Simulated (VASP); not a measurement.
# SnPbSe2 (P4/mmm) in VASP: single point with PBE

Aim: the single point of SnPbSe2 with PBE.

Everything below comes from runs of VASP 6.6.1. Logs are shortened: lines on timing, memory, paths and dates and some standing lists are left out, and cuts for length are marked.

### Step 1. The cell of the first run

Symmetry: P4/mmm, No. 123, tetragonal system. The conventional cell has a = 4.308 Å, b = 4.308 Å, c = 6.115 Å, α = 90.00°, β = 90.00°, γ = 90.00°. Within 4.0 Å of Sn (site symmetry 4/mmm) lie 6 Se at 3.05 to 3.06 Å. Se (site symmetry 4/mmm) has 4 Pb at 3.05 Å and 2 Sn at 3.06 Å within 4.0 Å. Se (site symmetry 4/mmm) has 4 Sn at 3.05 Å and 2 Pb at 3.06 Å within 4.0 Å. Within 4.0 Å of Pb (site symmetry 4/mmm) lie 6 Se at 3.05 to 3.06 Å.

### Step 2. Single point, PBE

Input file INCAR:

```
PREC = Accurate
ENCUT = 500
EDIFF = 1E-6
ISMEAR = -1
SIGMA = 0.02
LREAL = F
LASPH = T
NELM = 120
ALGO = Normal
ISIF = 2
LWAVE = F
LCHARG = T
GGA = PE
LELF = T
LVHAR = T
NBANDS = 28
GGA_COMPAT = F
```

Input file KPOINTS:

```
regular mesh
0
Gamma
  6 6 4
```

Input file POSCAR:

```
SnPbSe2
1.0
    4.3083058963      0.0000000000      0.0000000000
    0.0000000000      4.3083058963      0.0000000000
    0.0000000000      0.0000000000      6.1147028124
Sn Se Pb
1 2 1
Direct
    0.0000000000      0.0000000000      0.0000000000
    0.0000000000      0.0000000000      0.5000000000
    0.5000000000      0.5000000000      0.0000000000
    0.5000000000      0.5000000000      0.5000000000
```

Potentials or basis: VASP PAW PBE potentials, release 64 (Sn_d, Se, Pb_d).

Run with:

```bash
$ cat potpaw_PBE.64/Sn_d/POTCAR potpaw_PBE.64/Se/POTCAR potpaw_PBE.64/Pb_d/POTCAR > POTCAR
$ mpirun -np 1 vasp_std > vasp.out
```

OUTCAR:

```text
PREC = Accurate
   ENCUT = 500
   EDIFF = 1E-6
   ISMEAR = -1
   LREAL = F
   LASPH = T
   NELM = 120
   ISIF = 2
   GGA = PE

 ion  position               nearest neighbor table
   1  0.000  0.000  0.000-   3 3.05   3 3.05   3 3.05   3 3.05   2 3.06   2 3.06
   2  0.000  0.000  0.500-   4 3.05   4 3.05   4 3.05   4 3.05   1 3.06   1 3.06
   3  0.500  0.500  0.000-   1 3.05   1 3.05   1 3.05   1 3.05   4 3.06   4 3.06
   4  0.500  0.500  0.500-   2 3.05   2 3.05   2 3.05   2 3.05   3 3.06   3 3.06

  LATTYP: Found a simple tetragonal cell.
 ALAT       =     4.3083058963
 C/A-ratio  =     1.4192824186

  Lattice vectors:

 A1 = (   4.3083058963,   0.0000000000,   0.0000000000)
 A2 = (   0.0000000000,   4.3083058963,   0.0000000000)
 A3 = (   0.0000000000,   0.0000000000,   6.1147028124)

Analysis of symmetry for initial positions (statically):
=====================================================================
 Subroutine PRICEL returns:
 Original cell was already a primitive cell.

 Routine SETGRP: Setting up the symmetry group for a
 simple tetragonal supercell.

 Subroutine GETGRP returns: Found 16 space group operations
 (whereof 16 operations were pure point group operations)
 out of a pool of 16 trial point group operations.

The static configuration has the point symmetry D_4h.

Analysis of symmetry for dynamics (positions and initial velocities):
=====================================================================
 Subroutine PRICEL returns:
 Original cell was already a primitive cell.

 Routine SETGRP: Setting up the symmetry group for a
 simple tetragonal supercell.

 Subroutine GETGRP returns: Found 16 space group operations
 (whereof 16 operations were pure point group operations)
 out of a pool of 16 trial point group operations.

The dynamic configuration has the point symmetry D_4h.

 Subroutine INISYM returns: Found 16 space group operations
 (whereof 16 operations are pure point group operations),
 and found     1 'primitive' translations

----------------------------------------------------------------------------------------

                                     Primitive cell

  volume of cell :     113.4981

  direct lattice vectors                    reciprocal lattice vectors
[... 87 lines left out ...]
   LSORBIT =      F    spin-orbit coupling
   LASPH  =      T    aspherical Exc in radial PAW
   ENCUT  =  500.0 eV  36.75 Ry    6.06 a.u.   7.86  7.86 11.15*2*pi/ulx,y,z
   NELM   =    120;   NELMIN=  2; NELMDL= -5     # of ELM steps
   EDIFF  = 0.1E-05   stopping-criterion for ELM
   LREAL  =      F    real-space projection
   EDIFFG = 0.1E-04   stopping-criterion for IOM
   NSW    =      0    number of steps for IOM
   IBRION =     -1    ionic relax: 0-MD 1-quasi-New 2-CG
   NFREE  =      0    steps in history (QN), initial steepest desc. (CG)
   ISIF   =      2    stress and relaxation
   ISYM   =      2    0-nonsym 1-usesym 2-fastsym
   POTIM  = 0.5000    time-step for ionic-motion
   TEBEG  =    0.0;   TEEND  =   0.0 temperature during run
   PSTRESS=    0.0 pullay stress
   NELECT =      40.0000    total number of electrons
   NUPDOWN=      -1.0000    fix difference up-down
   EMIN   =  10.00;   EMAX   =-10.00  energy-range for DOS
   EFERMI =   0.00;   METHOD = LEGACY
   ISMEAR =    -1;   SIGMA  =   0.02  broadening in eV -4-tet -1-fermi 0-gaus
   EFERMI_NEDOS =   21; number of points for ismear=-14 and -15
   IALGO  =     38    algorithm
   IMIX   =      4    mixing-type and parameters
     AMIX     =   0.40;   BMIX     =  1.00
     AMIX_MAG =   1.60;   BMIX_MAG =  1.00
  volume/ion in A,a.u.               =      28.37       191.48
  Fermi-wavevector in a.u.,A,eV,Ry     =   1.156375  2.185232 18.193753  1.337203
  Thomas-Fermi vector in A             =   2.292996
   LORBIT       =      0    0 simple, 1 ext, 2 COOP (PROOUT), +10 PAW based schemes
   GGA     = PE    functional components
   LHFCALC =     F    Hartree Fock is set to
   AEXX    =    0.0000 exact exchange contribution
   IVDW    =     0    specifies the selected vdW correction
   LEPSILON=     F    determine dielectric tensor
   LRPA    =     F    only Hartree local field effects (RPA)
 non-spin polarized calculation
  energy-cutoff  :      500.00
  volume of cell :      113.50
 maximum number of plane-waves:      2916
 NGX is ok and might be reduce to    32
   NGX = 15   NGY = 15   NGZ = 23

 number of electron      40.0000016 magnetization

 Free energy of the ion-electron system (eV)
  ---------------------------------------------------
  ext. energy  EPLUGINS =         0.00000000
  ---------------------------------------------------
  free energy    TOTEN  =       -16.38091771 eV

  energy without entropy =      -16.38032528  energy(sigma->0) =      -16.38062149

 E-fermi :   5.3135     XC(G=0):  -9.5003

 val. band max:        5.2887682676   @ k =   0.5000   0.0000   0.5000
 cond. band min:       5.3382420169   @ k =   0.5000   0.0000   0.5000
 fundamental gap:      0.0494737493
 Fermi energy:         5.3135054858

 k-point     1 :       0.0000    0.0000    0.0000
  band No.  band energies     occupation
      1     -16.3921      2.00000
      2     -16.3804      2.00000
      3     -16.3761      2.00000
      4     -16.3761      2.00000
      5     -16.3708      2.00000
      6     -11.8046      2.00000
[... 733 lines left out ...]
     27      13.4389      0.00000
     28      13.5850      0.00000

 [... further k-points ...]

------------------------ aborting loop because EDIFF is reached ----------------------------------------

  FORCE on cell =-STRESS in cart. coord.  units (eV):
  Direction    XX          YY          ZZ          XY          YZ          ZX
  --------------------------------------------------------------------------------------
  -------------------------------------------------------------------------------------
  Total        0.6611737      0.6611737      0.6999131      0.0000000      0.0000000      0.0000000
  in kB        9.3333535      9.3333535      9.8802131      0.0000000      0.0000000      0.0000000
  external PRESSURE =       9.5156400 kB  Pullay stress =       0.0000000 kB

 VOLUME and BASIS-vectors are now :
 -----------------------------------------------------------------------------
  energy-cutoff  :      500.00
  volume of cell :      113.50
      direct lattice vectors                 reciprocal lattice vectors
     4.308305896  0.000000000  0.000000000     0.232109795  0.000000000  0.000000000
     0.000000000  4.308305896  0.000000000     0.000000000  0.232109795  0.000000000
     0.000000000  0.000000000  6.114702812     0.000000000  0.000000000  0.163540246

 POSITION                                       TOTAL-FORCE (eV/Angst)
 -----------------------------------------------------------------------------------
      0.00000      0.00000      0.00000         0.000000      0.000000      0.000000
      0.00000      0.00000      3.05735         0.000000      0.000000      0.000000
      2.15415      2.15415      0.00000         0.000000      0.000000      0.000000
      2.15415      2.15415      3.05735         0.000000      0.000000      0.000000
 -----------------------------------------------------------------------------------
    total drift:                                0.000000      0.000000     -0.000000

  FREE ENERGIE OF THE ION-ELECTRON SYSTEM (eV)
  ---------------------------------------------------
  free  energy   TOTEN  =       -16.3809177059 eV

  energy  without entropy=      -16.3803252775  energy(sigma->0) =      -16.38062149
```

OSZICAR:

```text
N       E                     dE             d eps       ncg     rms          rms(c)
DAV:   1     0.381967795081E+03    0.38197E+03   -0.18178E+04  1684   0.158E+03
DAV:   2     0.319455081129E+02   -0.35002E+03   -0.34069E+03  1696   0.423E+02
DAV:   3    -0.145486684463E+02   -0.46494E+02   -0.45424E+02  2104   0.156E+02
DAV:   4    -0.167858706598E+02   -0.22372E+01   -0.22225E+01  1984   0.358E+01
DAV:   5    -0.168643844861E+02   -0.78514E-01   -0.78492E-01  2448   0.719E+00    0.401E+00
DAV:   6    -0.163784239352E+02    0.48596E+00   -0.11005E+00  2312   0.607E+00    0.230E+00
DAV:   7    -0.163762368373E+02    0.21871E-02   -0.24575E-01  1952   0.193E+00    0.123E+00
DAV:   8    -0.163814062626E+02   -0.51694E-02   -0.25548E-02  1940   0.133E+00    0.172E-01
DAV:   9    -0.163806814217E+02    0.72484E-03   -0.37461E-03  2264   0.495E-01    0.733E-02
DAV:  10    -0.163808933105E+02   -0.21189E-03   -0.61585E-04  2064   0.124E-01    0.319E-02
DAV:  11    -0.163809155083E+02   -0.22198E-04   -0.98188E-05  2020   0.705E-02    0.558E-03
DAV:  12    -0.163809176795E+02   -0.21712E-05   -0.10344E-05  1752   0.234E-02    0.340E-03
DAV:  13    -0.163809177059E+02   -0.26378E-07   -0.75949E-07  1176   0.623E-03
   1 F= -.16380918E+02 E0= -.16380621E+02  d E =-.592428E-03
```

It took 56 s on 1 thread of Intel Xeon (Emerald Rapids), shared host; peak memory 0.27 GiB.

Results:

| Quantity | Value |
| --- | --- |
| Free energy | -16.3809 eV |
| Pressure | 1.0 GPa |
| Band gap on the k mesh | 0.05 eV |

Levels at points of the mesh, in eV from the valence-band top:
```
           k point  band 16  band 17  band 18  band 19  band 20  band 21  band 22  band 23  band 24  band 25
(0.00, 0.00, 0.00)    -3.48    -3.48    -2.13    -2.13    -2.10     3.28     4.26     4.32     4.32     5.34
(0.50, 0.00, 0.00)    -3.77    -2.00    -1.83    -0.97    -0.61     1.03     1.25     1.67     2.00     4.10
(0.50, 0.50, 0.00)    -5.25    -3.51    -3.51    -3.48    -3.46     3.28     3.28     5.04     5.26     5.26
(0.00, 0.00, 0.50)    -2.87    -2.86    -2.86    -1.91    -1.67     1.97     2.23     3.96     4.29     4.29
(0.50, 0.00, 0.50)    -1.87    -1.72    -1.70    -0.22     0.00     0.05     0.43     1.22     1.31     1.42
(0.50, 0.50, 0.50)    -4.51    -4.51    -4.51    -1.03    -0.87     1.39     1.71     4.69     4.69     4.72
```

Caveat: spin-orbit coupling is left out, which moves the levels of the heavy elements. A k mesh can miss the band edges.
